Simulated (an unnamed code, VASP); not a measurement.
# Ga13P9O42 (amorphous 59Ga2O3-41P2O5 (mol %)): VASP beside the unnamed code, part 2 of 2

One calculation is typed for both programs; each brings its own data sets. How far apart do they land? Of the first pair: The structure shown is the start of the unnamed-code relaxation below; VASP solves that cell, so the two are compared at the walk's first step.

VASP 6.6.1 and the unnamed code.

So far: The structure; the unnamed code: relaxation, PBE.

### 3. VASP: single point, PBE, start cell, pair 1

Level of this step: PBE, spin-polarised from a ferromagnetic start; plane waves and PAW (Ga_d, P, O) (VASP).

The same cell, functional, mesh and smearing now go to VASP, with its own data sets.

Lines of VASP's logs that name or quote its potential files are left out.

INCAR

```
SYSTEM = Ga13P9O42
PREC = Accurate
ENCUT = 520
EDIFF = 1E-06
NELM = 200
ISMEAR = -1
SIGMA = 0.01
LREAL = Auto
ALGO = Normal
GGA = PE
NELECT = 465
NBANDS = 280
ISPIN = 2
MAGMOM = 0 0 0 0 -0 0 0 -0 0 0 -0 -0 0 -0 0 -0.01 0 -0 -0 -0 -0 -0 0 0 0 0 0 0.03 0 0 0 0.21 0 0 0 0 0.03 0 0 0 0 0 0 0 0.07 0.35 0 0 0.01 0 0 -0 -0 0 -0 0 0 0 0 0 0 0.03 0 -0
LORBIT = 11
LWAVE = .FALSE.
LCHARG = .FALSE.
ISIF = 2
LASPH = .TRUE.
GGA_COMPAT = .FALSE.
NCORE = 2
```

POSCAR

```
Ga13P9O42
1.0
    9.2078100000      0.0000000000      0.0000000000
    0.0000000000      9.2078100000      0.0000000000
    0.0000000000      0.0000000000      9.2078100000
Ga P O
13 9 42
Direct
    0.4466751595      0.2559349074      0.8984546814
    0.9790167260      0.8845968803      0.9003769626
    0.0679857643      0.8791341264      0.2697166862
    0.9186549245      0.0521296595      0.5885547161
    0.5882397660      0.9434273731      0.3430348802
    0.9707411426      0.6112311179      0.0668780090
    0.8383643885      0.2627769252      0.9761387344
    0.3552962105      0.3576746262      0.5436146054
    0.3989765210      0.7351368023      0.0149329754
    0.5886633195      0.0496752214      0.6797816202
    0.9367374001      0.6675854519      0.6720707747
    0.7298260933      0.3630722180      0.5872840556
    0.5864803900      0.6628829222      0.5562886289
    0.2855076288      0.0031712210      0.4756614222
    0.6673139433      0.0156280375      0.9913649391
    0.2242444186      0.5597639395      0.2542624142
    0.7972471196      0.2095720915      0.3216617198
    0.6275976589      0.5426263140      0.8968690709
    0.0555615287      0.3332171276      0.7220500857
    0.7930550261      0.6958223508      0.3416013145
    0.2791869076      0.7545659609      0.6730156248
    0.2333453883      0.0400638154      0.0374681928
    0.9341417775      0.4396376554      0.6570726373
    0.8591619506      0.2394380423      0.1708332383
    0.3840109646      0.9285161184      0.3631156594
    0.3179149005      0.1641758464      0.4774750999
    0.9114545152      0.8858892614      0.6995908908
    0.3596946505      0.6045737260      0.1609177427
    0.6427478412      0.9343046827      0.1316816920
    0.5932898268      0.6778810597      0.9881176957
    0.6409124428      0.1432153791      0.3323483000
    0.1550748767      0.6958332112      0.3232690509
    0.3556111605      0.9250733888      0.0591128618
    0.6179102306      0.9018431093      0.5489470352
    0.2998867266      0.7328018280      0.8357036038
    0.3119525707      0.9266155579      0.6367529304
    0.9499653012      0.6729396024      0.8729654500
    0.8349759606      0.0380546514      0.9566769949
    0.7966063592      0.3568057986      0.3997150245
    0.0565824012      0.1866893431      0.6449199104
    0.3055992684      0.1921303763      0.0190924878
    0.1414017014      0.0504463059      0.1760462043
    0.0144551202      0.3142549640      0.8859327028
    0.9034830215      0.1034230724      0.3950233552
    0.0129238114      0.8076621911      0.0884792366
    0.2703357259      0.4481847475      0.3700445600
    0.1260451725      0.9621071677      0.4518555444
    0.7555108109      0.1744605938      0.6677049157
    0.1306173781      0.7076275466      0.6215050050
    0.4864023041      0.4518229633      0.8901247962
    0.6769796510      0.5927250888      0.7413054787
    0.8067607824      0.6337120336      0.5042349918
    0.5465577591      0.4429609212      0.5395311154
    0.6225150171      0.7229406341      0.3420574491
    0.8328473329      0.5910960370      0.2214750304
    0.6241332087      0.1837679101      0.9924292530
    0.5920951888      0.9460664371      0.8592379730
    0.4596749933      0.2016114581      0.7096584313
    0.3893542547      0.6697032193      0.5824077604
    0.1432262395      0.0064076040      0.8989216763
    0.7562058731      0.4546575136      0.9615424297
    0.1126543662      0.4900405199      0.1438126981
    0.2095503708      0.3984443641      0.6995148684
    0.8718251137      0.8411989387      0.3420357284
```

KPOINTS

```
Automatic mesh
0
Gamma
1 1 1
0 0 0
```

Potentials, in the order of the species: Ga_d, P and O (PBE family, release 64).

On the command line:

```bash
$ mpirun -np 8 vasp_gam
```

Numbers of over 12 decimals in the logs are rounded to 6 here.

The program printed:

```text
[banner, memory and clock lines left out]
running    8 mpi-ranks, on    1 nodes
[...]
LDA part: xc-table for (Slater+PW92), standard interpolation
 POSCAR, INCAR and KPOINTS ok, starting setup
[...]
entering main loop
       N       E                     dE             d eps       ncg     rms          rms(c)
DAV:   1     0.122205582877E+05    0.12221E+05   -0.18351E+05  1232   0.279E+03
DAV:   2     0.297455413634E+04   -0.92460E+04   -0.86005E+04  1128   0.890E+02
DAV:   3    -0.831857598969E+02   -0.30577E+04   -0.28764E+04  1520   0.363E+02
DAV:   4    -0.455035261799E+03   -0.37185E+03   -0.36520E+03  1456   0.139E+02
DAV:   5    -0.478613357847E+03   -0.23578E+02   -0.23414E+02  1688   0.378E+01BRMIX: very serious problems
 the old and the new charge density differ
 old charge density:   466.00000 new  465.00000
    0.702E+01
DAV:   6    -0.417859652957E+03    0.60754E+02   -0.22908E+02  1880   0.648E+01    0.346E+01
DAV:   7    -0.419610013388E+03   -0.17504E+01   -0.34781E+01  1456   0.152E+01    0.143E+01
DAV:   8    -0.419235834645E+03    0.37418E+00   -0.52695E+00  1608   0.133E+01    0.831E+00
DAV:   9    -0.419233174138E+03    0.26605E-02   -0.16262E+00  1488   0.781E+00    0.751E+00
[...]
DAV:  25    -0.419280440045E+03    0.86587E-06   -0.15632E-05  1376   0.219E-02    0.790E-03
DAV:  26    -0.419280441554E+03   -0.15097E-05   -0.80175E-06  1248   0.994E-03    0.116E-02
DAV:  27    -0.419280441520E+03    0.34939E-07   -0.26955E-06   816   0.782E-03
   1 F= -.41928044E+03 E0= -.41927398E+03  d E =-.129237E-01  mag=    -1.0000
```

Hardware: 8 MPI ranks of AMD EPYC 7R43 (Zen 3), shared host.

From OUTCAR (step 3):

```text
  FREE ENERGIE OF THE ION-ELECTRON SYSTEM (eV)
  ---------------------------------------------------
  free  energy   TOTEN  =      -419.2804415195 eV

  energy  without entropy=     -419.2675177891  energy(sigma->0) =     -419.27397965

 magnetization (x)
# of ion       s       p       d       tot
------------------------------------------
    1        0.000   0.001  -0.001   0.000
    2        0.002   0.002  -0.006  -0.002
    3        0.002   0.001  -0.005  -0.002
    4        0.001   0.001  -0.001   0.001
    5        0.000   0.000  -0.000   0.000
    6        0.001   0.001  -0.001   0.001
    7        0.000   0.000  -0.000   0.000
    8        0.001   0.001  -0.000   0.002
    9        0.000   0.001  -0.001   0.000
   10        0.001   0.001  -0.001   0.001
   11        0.001  -0.000  -0.001  -0.000
   12        0.001   0.001   0.000   0.002
   13        0.001   0.001  -0.001   0.001
[...]
--------------------------------------------------
tot          0.003  -0.831  -0.018  -0.846

[... 1 further part left out ...]
```

The run ends at a pressure of -1.10 GPa, with forces up to 0.63 eV/Å.

### 4. Side by side

Known differences besides the potentials themselves: VASP starts from the moments at which the unnamed code ended; the cutoff is 420 eV in the unnamed code and 520 eV in VASP (PREC = Accurate, projectors in real space). Total energies have different zeros and are not compared.

Forces on 10 of the 64 atoms, those with the largest forces and the largest differences (eV/Å; atoms numbered as in POSCAR):

```csv
atom,"unnamed code x, y, z","VASP x, y, z"
Ga3,"-0.208, 0.351, 0.235","-0.218, 0.374, 0.262"
Ga6,"-0.362, -0.182, -0.094","-0.392, -0.245, -0.118"
P16,"0.180, -0.404, -0.389","0.220, -0.441, -0.354"
P17,"-0.316, -0.098, -0.515","-0.241, -0.062, -0.583"
P21,"0.336, 0.139, 0.209","0.306, 0.071, 0.220"
P22,"0.308, 0.109, -0.284","0.343, 0.146, -0.265"
O24,"0.024, -0.014, 0.152","-0.043, -0.045, 0.269"
O26,"0.023, 0.135, 0.024","-0.006, 0.011, 0.032"
O28,"-0.269, -0.059, 0.256","-0.339, -0.084, 0.303"
O49,"-0.188, -0.044, -0.160","-0.081, -0.002, -0.116"
```

The forces differ by 44 meV/Å r.m.s., which is 32.2 % of the r.m.s. force of 0.137 eV/Å (both taken over all components). Moments aren't recorded for both runs of this pair, so they may hold unlike magnetic states. The cell carries a charge of +1 e against a uniform background, so its pressure also hangs on how the neutralising background is counted, and in a defect's cell a gap may be the spacing between its levels.

### 5. The unnamed code: relaxation, PBE

This run makes the geometry at which the two programs are then compared.

The structure compared here is the end of the unnamed-code relaxation.

This is the run of step 2 again, met here at its other cell.

### 6. VASP: single point, PBE, relaxed atoms in a fixed cell, pair 2

The same cell, functional, mesh and smearing now go to VASP, with its own data sets.

INCAR is that of step 3.

POSCAR

```
Ga13P9O42
1.0
    9.2078100000      0.0000000000      0.0000000000
    0.0000000000      9.2078100000      0.0000000000
    0.0000000000      0.0000000000      9.2078100000
Ga P O
13 9 42
Direct
    0.4537700000      0.2540900000      0.9176900000
    0.9805600000      0.8883700000      0.8965900000
    0.0489600000      0.8930800000      0.2677600000
    0.9250100000      0.0537700000      0.5853300000
    0.5897200000      0.9419500000      0.3462900000
    0.9460000000      0.6134500000      0.0579200000
    0.8433900000      0.2642500000      0.9787400000
    0.3777500000      0.3253400000      0.5939900000
    0.4003700000      0.7450500000      0.0031200000
    0.5983500000      0.0427800000      0.6859500000
    0.9366000000      0.6721200000      0.6672800000
    0.7390500000      0.3622400000      0.5899700000
    0.5842500000      0.6611500000      0.5608400000
    0.2872300000      0.0015200000      0.4726200000
    0.6736700000      0.0144900000      0.9974800000
    0.2109100000      0.5664000000      0.2269700000
    0.7986500000      0.2094300000      0.3221600000
    0.6316100000      0.5463400000      0.8990400000
    0.0593300000      0.3320100000      0.7241100000
    0.7873700000      0.6918700000      0.3454300000
    0.2781200000      0.7510300000      0.6645300000
    0.2324000000      0.0435600000      0.0364400000
    0.9388700000      0.4396200000      0.6602900000
    0.8611800000      0.2428200000      0.1724900000
    0.3848900000      0.9301400000      0.3580400000
    0.3222000000      0.1631900000      0.4807800000
    0.9126800000      0.8891400000      0.6962000000
    0.3492500000      0.6114100000      0.1425700000
    0.6493300000      0.9322400000      0.1367000000
    0.5929900000      0.6778000000      0.9934300000
    0.6433000000      0.1423800000      0.3349100000
    0.1434500000      0.6996000000      0.3048500000
    0.3588900000      0.9328000000      0.0558400000
    0.6145400000      0.8975800000      0.5522400000
    0.2991900000      0.7309600000      0.8275800000
    0.3116600000      0.9228300000      0.6315700000
    0.9541300000      0.6795800000      0.8666100000
    0.8391100000      0.0409100000      0.9583700000
    0.8008900000      0.3552300000      0.4023300000
    0.0617900000      0.1882800000      0.6420100000
    0.3001300000      0.1984100000      0.0238400000
    0.1372000000      0.0520100000      0.1726200000
    0.0169100000      0.3092900000      0.8864200000
    0.9069100000      0.1007900000      0.3907000000
    0.9944300000      0.8111600000      0.0892400000
    0.2486800000      0.4617600000      0.3521100000
    0.1270700000      0.9626400000      0.4479100000
    0.7588800000      0.1718000000      0.6679800000
    0.1294800000      0.7050700000      0.6108200000
    0.4969600000      0.4467200000      0.8892800000
    0.6778500000      0.6011900000      0.7454100000
    0.8040300000      0.6278900000      0.5070000000
    0.5490700000      0.4326900000      0.5556500000
    0.6172900000      0.7176500000      0.3467800000
    0.8290600000      0.5882200000      0.2257500000
    0.6292800000      0.1830700000      0.0007600000
    0.5980600000      0.9437100000      0.8660400000
    0.4596200000      0.1874800000      0.7291500000
    0.3867000000      0.6644900000      0.5738400000
    0.1457600000      0.0070200000      0.8967500000
    0.7658600000      0.4634600000      0.9646100000
    0.1021500000      0.4990500000      0.1166100000
    0.2154400000      0.3958200000      0.7082700000
    0.8635300000      0.8392600000      0.3497200000
```

KPOINTS is that of step 3.

On the command line:

```bash
$ mpirun -np 8 vasp_gam
```

The program printed:

```text
[... set-up lines as in an earlier step ...]
 entering main loop
       N       E                     dE             d eps       ncg     rms          rms(c)
DAV:   1     0.121398000948E+05    0.12140E+05   -0.18522E+05  1264   0.279E+03
DAV:   2     0.293752257922E+04   -0.92023E+04   -0.85622E+04  1128   0.879E+02
DAV:   3    -0.909909411838E+02   -0.30285E+04   -0.28479E+04  1528   0.361E+02
DAV:   4    -0.459095972153E+03   -0.36811E+03   -0.36170E+03  1504   0.138E+02
DAV:   5    -0.478947154699E+03   -0.19851E+02   -0.19698E+02  1632   0.346E+01BRMIX: very serious problems
 the old and the new charge density differ
 old charge density:   466.00000 new  465.00000
    0.706E+01
DAV:   6    -0.417854752083E+03    0.61092E+02   -0.22655E+02  1904   0.648E+01    0.341E+01
DAV:   7    -0.419536592288E+03   -0.16818E+01   -0.33293E+01  1336   0.135E+01    0.132E+01
DAV:   8    -0.419594359047E+03   -0.57767E-01   -0.52836E+00  1736   0.107E+01    0.540E+00
DAV:   9    -0.419410629145E+03    0.18373E+00   -0.10565E+00  1608   0.634E+00    0.302E+00
[...]
DAV:  19    -0.419470976226E+03   -0.14981E-04   -0.84205E-05  1496   0.416E-02    0.299E-02
DAV:  20    -0.419470976951E+03   -0.72494E-06   -0.34275E-05  1480   0.233E-02    0.131E-02
DAV:  21    -0.419470977631E+03   -0.68022E-06   -0.81657E-06  1320   0.135E-02
   1 F= -.41947098E+03 E0= -.41947098E+03  d E =-.126257E-08  mag=     1.0000
```

OUTCAR, selected parts (step 6):

```text
  FREE ENERGIE OF THE ION-ELECTRON SYSTEM (eV)
  ---------------------------------------------------
  free  energy   TOTEN  =      -419.4709776314 eV

  energy  without entropy=     -419.4709776302  energy(sigma->0) =     -419.47097763

 magnetization (x)
# of ion       s       p       d       tot
------------------------------------------
    1       -0.000   0.000   0.000   0.000
    2       -0.001  -0.000   0.003   0.002
    3       -0.003   0.001   0.006   0.004
    4        0.000   0.000   0.000   0.000
    5       -0.000  -0.000  -0.000  -0.000
    6       -0.000   0.001   0.001   0.002
    7       -0.000   0.000   0.000   0.000
    8       -0.000  -0.000  -0.000  -0.001
    9       -0.000  -0.000   0.001   0.000
   10       -0.000  -0.000   0.000  -0.000
   11       -0.001  -0.000   0.000  -0.001
   12       -0.000  -0.000   0.000  -0.000
   13       -0.000   0.000   0.000   0.000
[...]
--------------------------------------------------
tot          0.005   0.828   0.012   0.845

[... 1 part as in an earlier step ...]
```

The run ends at a pressure of -0.09 GPa, with forces up to 0.14 eV/Å.

### 7. Differences

What differs besides the data sets and the points named for the pairs above, as far as they apply: site moments are counted in spheres of each program's own size. Total energies have different zeros and are not compared.

The two programs side by side:

```csv
quantity,unnamed code,VASP,difference
total moment (μB),1.00,1.00,0.00
moment on O46 (μB),0.35,0.40,-0.05
moment on O32 (μB),0.21,0.24,-0.03
moment on O45 (μB),0.07,0.07,0.00
```

Forces on 7 of the 64 atoms, those with the largest forces and the largest differences (eV/Å; atoms numbered as in POSCAR):

```csv
atom,"unnamed code x, y, z","VASP x, y, z"
P17,"0.012, 0.007, -0.002","0.085, 0.058, -0.069"
O24,"-0.005, -0.004, -0.004","-0.081, -0.040, 0.110"
O26,"0.000, 0.004, 0.001","-0.024, -0.109, 0.011"
O35,"0.001, 0.001, 0.001","-0.007, 0.025, -0.111"
O40,"0.004, 0.005, 0.004","-0.005, 0.098, 0.056"
O49,"0.002, 0.000, 0.005","0.104, 0.039, 0.047"
O55,"-0.004, -0.003, 0.001","-0.031, 0.068, 0.081"
```

The forces differ by 44 meV/Å r.m.s., where the r.m.s. force is 0.005 eV/Å in the unnamed code and 0.045 eV/Å in VASP: the atoms lie near their places of rest in the unnamed code, so a percentage would say little (all taken over all components). The cell carries a charge of +1 e against a uniform background, so its pressure also hangs on how the neutralising background is counted, and in a defect's cell a gap may be the spacing between its levels.

### 8. Results

- r.m.s. force difference (single point, PBE, start cell, pair 1): 44 meV/Å
- r.m.s. force difference (single point, PBE, relaxed atoms in a fixed cell, pair 2): 44 meV/Å

In words: The r.m.s. force difference is 44 meV/Å (single point, PBE, start cell, pair 1), beyond the 12 meV/Å picked in this series as the mark of a large difference. What causes the difference of the single point, PBE, start cell, pair 1 pair stays open here. What causes the difference of the single point, PBE, relaxed atoms in a fixed cell, pair 2 pair stays open here. Such differences can come from data sets, numerical settings and the points named under the comparisons, not from the functional's error against experiment.

[Lines on the potential files, build, host, timing and source positions are cut from VASP's logs without a mark.]

[Logs are printed without paths, hosts, clocks, repeated set-up lines and the standing remarks that a program may print on its own settings, such as how far it seeks lower states.]

[Hosts, paths, dates, database ids (printed as entryN), source tags and the programs' standing remarks are cut or masked in the printed files.]

[VASP runs that did not converge can be left out without a line of their own.]
